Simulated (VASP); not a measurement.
# LaAs (Pm-3m) in VASP: single point with PBEsol

Aim: the single point of LaAs with PBEsol.

Everything below comes from runs of VASP 6.6.1. Logs are shortened: lines on timing, memory, paths and dates and some standing lists are left out, and cuts for length are marked.

## (1) The cell of the first run

It takes space group Pm-3m (No. 221, cubic). Conventional cell: a = 3.673 Å, b = 3.673 Å, c = 3.673 Å, α = 90.00°, β = 90.00°, γ = 90.00°. Within 4.2 Å of La (site symmetry m-3m) lie 8 As at 3.18 Å and 6 La at 3.67 Å. As (site symmetry m-3m) has 8 La at 3.18 Å and 6 As at 3.67 Å within 4.2 Å.

## (2) Single point, PBEsol (24.78 Å³/atom)

Input file INCAR:

```
SYSTEM = LaAs
ALGO = Normal ; EDIFF = 1E-6
ENCUT = 500 ; GGA = PS
GGA_COMPAT = .False. ; ISIF = 2
ISMEAR = 0 ; LASPH = .True.
LCHARG = .False. ; LMAXMIX = 6
LREAL = .False. ; LWAVE = .False.
NBANDS = 15 ; NELM = 200
PREC = Accurate ; SIGMA = 0.05
```

Input file KPOINTS:

```
k-points
0
Gamma
  10 10 10
  0 0 0
```

Input file POSCAR:

```
LaAs
1.0
    3.6734257885      0.0000000000      0.0000000000
    0.0000000000      3.6734257885      0.0000000000
    0.0000000000      0.0000000000      3.6734257885
La As
1 1
Direct
    0.0000000000      0.0000000000      0.0000000000
    0.5000000000      0.5000000000      0.5000000000
```

Potentials or basis: VASP PAW PBE potentials, release 64 (La, As).

Launch:

```console
> cat potpaw_PBE.64/La/POTCAR potpaw_PBE.64/As/POTCAR > POTCAR
> mpirun -np 1 vasp_std > vasp.out
```

OUTCAR:

```text
SYSTEM = LaAs
   EDIFF = 1E-6
   ENCUT = 500
   GGA = PS
   ISIF = 2
   ISMEAR = 0
   LASPH = .True.
   LREAL = .False.
   NELM = 200
   PREC = Accurate

 ion  position               nearest neighbor table
   1  0.000  0.000  0.000-   2 3.18   2 3.18   2 3.18   2 3.18   2 3.18   2 3.18   2 3.18   2 3.18

   2  0.500  0.500  0.500-   1 3.18   1 3.18   1 3.18   1 3.18   1 3.18   1 3.18   1 3.18   1 3.18

  LATTYP: Found a simple cubic cell.
 ALAT       =     3.6734257885

  Lattice vectors:

 A1 = (   3.6734257885,   0.0000000000,   0.0000000000)
 A2 = (   0.0000000000,   3.6734257885,   0.0000000000)
 A3 = (   0.0000000000,   0.0000000000,   3.6734257885)

Analysis of symmetry for initial positions (statically):
=====================================================================
 Subroutine PRICEL returns:
 Original cell was already a primitive cell.

 Routine SETGRP: Setting up the symmetry group for a
 simple cubic supercell.

 Subroutine GETGRP returns: Found 48 space group operations
 (whereof 48 operations were pure point group operations)
 out of a pool of 48 trial point group operations.

The static configuration has the point symmetry O_h .

Analysis of symmetry for dynamics (positions and initial velocities):
=====================================================================
 Subroutine PRICEL returns:
 Original cell was already a primitive cell.

 Routine SETGRP: Setting up the symmetry group for a
 simple cubic supercell.

 Subroutine GETGRP returns: Found 48 space group operations
 (whereof 48 operations were pure point group operations)
 out of a pool of 48 trial point group operations.

The dynamic configuration has the point symmetry O_h .

 Subroutine INISYM returns: Found 48 space group operations
 (whereof 48 operations are pure point group operations),
 and found     1 'primitive' translations

----------------------------------------------------------------------------------------

                                     Primitive cell

  volume of cell :      49.5694

  direct lattice vectors                    reciprocal lattice vectors
     3.673425788  0.000000000  0.000000000     0.272225453  0.000000000  0.000000000
     0.000000000  3.673425788  0.000000000     0.000000000  0.272225453  0.000000000
     0.000000000  0.000000000  3.673425788     0.000000000  0.000000000  0.272225453

  length of vectors
     3.673425788  3.673425788  3.673425788     0.272225453  0.272225453  0.272225453

  position of ions in fractional coordinates (direct lattice)
     0.000000000  0.000000000  0.000000000
     0.500000000  0.500000000  0.500000000

  ion indices of the primitive-cell ions
   primitive index   ion index
                 1           1
                 2           2

----------------------------------------------------------------------------------------

 KPOINTS: k-points

Automatic generation of k-mesh.
 Grid dimensions read from file:
 generate k-points for:   10   10   10

 Generating k-lattice:

  Cartesian coordinates                     Fractional coordinates (reciprocal lattice)
     0.027222545  0.000000000  0.000000000     0.100000000  0.000000000  0.000000000
     0.000000000  0.027222545  0.000000000     0.000000000  0.100000000  0.000000000
     0.000000000  0.000000000  0.027222545     0.000000000  0.000000000  0.100000000

  Length of vectors
     0.027222545  0.027222545  0.027222545

  Shift w.r.t. Gamma in fractional coordinates (k-lattice)
     0.000000000  0.000000000  0.000000000

 Subroutine IBZKPT returns following result:
 ===========================================

 Found     56 irreducible k-points:

 Following reciprocal coordinates:
            Coordinates               Weight
  0.000000  0.000000  0.000000      1.000000
  0.100000  0.000000  0.000000      6.000000
  0.200000  0.000000  0.000000      6.000000
  0.300000  0.000000  0.000000      6.000000
  0.400000  0.000000  0.000000      6.000000
  0.500000  0.000000  0.000000      3.000000
[... 16 lines left out ...]
  0.200000  0.100000  0.100000     24.000000
  0.300000  0.100000  0.100000     24.000000
 [... further k-points ...]
   k-points           NKPTS =     56   k-points in BZ     NKDIM =     56   number of bands    NBANDS=     15
   number of dos      NEDOS =    301   number of ions     NIONS =      2
   total plane-waves  NPLWV =  21952
   dimension x,y,z NGX =    28 NGY =   28 NGZ =   28
   dimension x,y,z NGXF=    56 NGYF=   56 NGZF=   56
   ions per type =               1   1
   NGX,Y,Z   is equivalent  to a cutoff of  12.67, 12.67, 12.67 a.u.
   NGXF,Y,Z  is equivalent  to a cutoff of  25.34, 25.34, 25.34 a.u.
 SYSTEM =  LaAs
   PREC   = accura    normal or accurate (medium, high low for compatibility)
   ISTART =      0    job   : 0-new  1-cont  2-samecut
   ICHARG =      2    charge: 1-file 2-atom 10-const
   ISPIN  =      1    spin polarized calculation?
   LNONCOLLINEAR =      F non collinear calculations
   LSORBIT =      F    spin-orbit coupling
   LASPH  =      T    aspherical Exc in radial PAW
   ENCUT  =  500.0 eV  36.75 Ry    6.06 a.u.   6.70  6.70  6.70*2*pi/ulx,y,z
   NELM   =    200;   NELMIN=  2; NELMDL= -5     # of ELM steps
   EDIFF  = 0.1E-05   stopping-criterion for ELM
   LREAL  =      F    real-space projection
   EDIFFG = 0.1E-04   stopping-criterion for IOM
   NSW    =      0    number of steps for IOM
   IBRION =     -1    ionic relax: 0-MD 1-quasi-New 2-CG
   NFREE  =      0    steps in history (QN), initial steepest desc. (CG)
   ISIF   =      2    stress and relaxation
   ISYM   =      2    0-nonsym 1-usesym 2-fastsym
   POTIM  = 0.5000    time-step for ionic-motion
   TEBEG  =    0.0;   TEEND  =   0.0 temperature during run
   PSTRESS=    0.0 pullay stress
   NELECT =      16.0000    total number of electrons
   NUPDOWN=      -1.0000    fix difference up-down
   EMIN   =  10.00;   EMAX   =-10.00  energy-range for DOS
   EFERMI =   0.00;   METHOD = LEGACY
   ISMEAR =     0;   SIGMA  =   0.05  broadening in eV -4-tet -1-fermi 0-gaus
   EFERMI_NEDOS =   21; number of points for ismear=-14 and -15
   IALGO  =     38    algorithm
   IMIX   =      4    mixing-type and parameters
     AMIX     =   0.40;   BMIX     =  1.00
     AMIX_MAG =   1.60;   BMIX_MAG =  1.00
  volume/ion in A,a.u.               =      24.78       167.26
  Fermi-wavevector in a.u.,A,eV,Ry     =   1.122993  2.122148 17.158475  1.261112
  Thomas-Fermi vector in A             =   2.259656
   LORBIT       =      0    0 simple, 1 ext, 2 COOP (PROOUT), +10 PAW based schemes
   GGA     = PS    functional components
   LHFCALC =     F    Hartree Fock is set to
   AEXX    =    0.0000 exact exchange contribution
   IVDW    =     0    specifies the selected vdW correction
   LEPSILON=     F    determine dielectric tensor
   LRPA    =     F    only Hartree local field effects (RPA)
 non-spin polarized calculation
 Gauss-broadening in eV      SIGMA  =   0.05
  energy-cutoff  :      500.00
  volume of cell :       49.57
 maximum number of plane-waves:      1328
 NGX is ok and might be reduce to    28
   NGX = 13   NGY = 13   NGZ = 13

 number of electron      15.9999999 magnetization

 Free energy of the ion-electron system (eV)
  ---------------------------------------------------
  ext. energy  EPLUGINS =         0.00000000
  ---------------------------------------------------
  free energy    TOTEN  =       -12.90072226 eV

  energy without entropy =      -12.89978209  energy(sigma->0) =      -12.90025218

 E-fermi :   8.0627     XC(G=0): -10.5773

 val. band max:        8.0550522611   @ k =   0.2000   0.1000   0.0000
 cond. band min:       8.1310438028   @ k =   0.3000   0.1000   0.0000
 fundamental gap:      0.0759915417
 Fermi energy:         8.0626527980

 k-point     1 :       0.0000    0.0000    0.0000
  band No.  band energies     occupation
      1     -24.4665      2.00000
      2      -7.8115      2.00000
      3      -7.8115      2.00000
      4      -7.8115      2.00000
      5      -2.7331      2.00000
      6       7.1929      2.00000
      7       7.1929      2.00000
      8       8.3732      0.00000
      9       8.3732      0.00000
     10       8.3732      0.00000
     11      10.4153      0.00000
     12      10.4153      0.00000
     13      10.4153      0.00000
     14      10.7259      0.00000
     15      11.3735      0.00000

 k-point     2 :       0.1000    0.0000    0.0000
  band No.  band energies     occupation
      1     -24.4578      2.00000
      2      -7.9457      2.00000
      3      -7.8000      2.00000
      4      -7.8000      2.00000
      5      -2.5841      2.00000
      6       6.9357      2.00000
      7       7.2598      2.00000
      8       8.2570      0.00000
      9       8.2570      0.00000
     10       8.3853      0.00000
     11      10.3817      0.00000
     12      10.4123      0.00000
     13      10.4123      0.00000
     14      10.7102      0.00000
     15      11.2062      0.00000

 k-point     3 :       0.2000    0.0000    0.0000
  band No.  band energies     occupation
      1     -24.4349      2.00000
      2      -8.2694      2.00000
      3      -7.7697      2.00000
      4      -7.7697      2.00000
      5      -2.2009      2.00000
      6       6.0189      2.00000
      7       7.4511      2.00000
      8       7.9518      1.99828
      9       7.9518      1.99828
     10       8.9452      0.00000
     11      10.2778      0.00000
     12      10.4090      0.00000
     13      10.4090      0.00000
     14      10.6721      0.00000
     15      10.9906      0.00000

 k-point     4 :       0.3000    0.0000    0.0000
  band No.  band energies     occupation
      1     -24.4062      2.00000
      2      -8.6278      2.00000
      3      -7.7317      2.00000
      4      -7.7317      2.00000
      5      -1.7153      2.00000
      6       4.9515      2.00000
      7       7.5851      2.00000
      8       7.5851      2.00000
      9       7.7329      2.00000
     10       9.7390      0.00000
     11      10.1033      0.00000
     12      10.4145      0.00000
     13      10.4145      0.00000
     14      10.6293      0.00000
     15      10.8840      0.00000
[... 307 lines left out ...]
 k-point    22 :       0.1000    0.1000    0.1000
  band No.  band energies     occupation
      1     -24.4405      2.00000
      2      -7.9749      2.00000
      3      -7.8876      2.00000
      4      -7.8876      2.00000
      5      -2.3293      2.00000
      6       7.0337      2.00000
      7       7.0337      2.00000
      8       7.2378      2.00000
      9       8.6468      0.00000
     10       8.6468      0.00000
     11      10.3646      0.00000
     12      10.3646      0.00000
     13      10.4514      0.00000
     14      10.6699      0.00000
     15      10.9862      0.00000

 k-point    23 :       0.2000    0.1000    0.1000
  band No.  band energies     occupation
      1     -24.4178      2.00000
      2      -8.2398      2.00000
      3      -7.8920      2.00000
      4      -7.8554      2.00000
      5      -2.0228      2.00000
      6       6.0996      2.00000
      7       7.0130      2.00000
      8       7.4173      2.00000
      9       8.4359      0.00000
     10       9.1952      0.00000
     11      10.3184      0.00000
     12      10.3573      0.00000
     13      10.4628      0.00000
     14      10.6253      0.00000
     15      10.9146      0.00000

 k-point    24 :       0.3000    0.1000    0.1000
  band No.  band energies     occupation
      1     -24.3895      2.00000
      2      -8.5814      2.00000
      3      -7.8467      2.00000
      4      -7.8150      2.00000
      5      -1.6464      2.00000
      6       5.1260      2.00000
      7       6.8833      2.00000
      8       7.5731      2.00000
      9       8.3471      0.00000
     10       9.8128      0.00000
     11      10.2568      0.00000
     12      10.3062      0.00000
     13      10.4638      0.00000
     14      10.5960      0.00000
     15      10.8549      0.00000

 [... further k-points ...]

------------------------ aborting loop because EDIFF is reached ----------------------------------------

  FORCE on cell =-STRESS in cart. coord.  units (eV):
  Direction    XX          YY          ZZ          XY          YZ          ZX
  --------------------------------------------------------------------------------------
  -------------------------------------------------------------------------------------
  Total        0.2507247      0.2507247      0.2507247      0.0000000      0.0000000     -0.0000000
  in kB        8.1038964      8.1038964      8.1038964      0.0000000      0.0000000     -0.0000000
  external PRESSURE =       8.1038964 kB  Pullay stress =       0.0000000 kB

 VOLUME and BASIS-vectors are now :
 -----------------------------------------------------------------------------
  energy-cutoff  :      500.00
  volume of cell :       49.57
      direct lattice vectors                 reciprocal lattice vectors
     3.673425788  0.000000000  0.000000000     0.272225453  0.000000000  0.000000000
     0.000000000  3.673425788  0.000000000     0.000000000  0.272225453  0.000000000
     0.000000000  0.000000000  3.673425788     0.000000000  0.000000000  0.272225453

 POSITION                                       TOTAL-FORCE (eV/Angst)
 -----------------------------------------------------------------------------------
      0.00000      0.00000      0.00000         0.000000      0.000000      0.000000
      1.83671      1.83671      1.83671         0.000000      0.000000      0.000000
 -----------------------------------------------------------------------------------
    total drift:                                0.000000      0.000000      0.000000

  FREE ENERGIE OF THE ION-ELECTRON SYSTEM (eV)
  ---------------------------------------------------
  free  energy   TOTEN  =       -12.9007222611 eV

  energy  without entropy=      -12.8997820902  energy(sigma->0) =      -12.90025218
```

It took 30 s on 1 thread of Intel Xeon 8481C, shared host; peak memory 0.2 GiB.

What came out:

```
Free energy            : -12.9007 eV
Pressure               : 0.8 GPa
Band gap on the k mesh : zero (bands 8 and 9 overlap by 0.64 eV)
```

Caveat: the PAW data sets were made with another functional, which shifts forces and pressure a little; spin-orbit coupling is left out, which moves the levels of the heavy elements.

The gap in the log of VASP goes by the Fermi energy; the results here count the filled bands.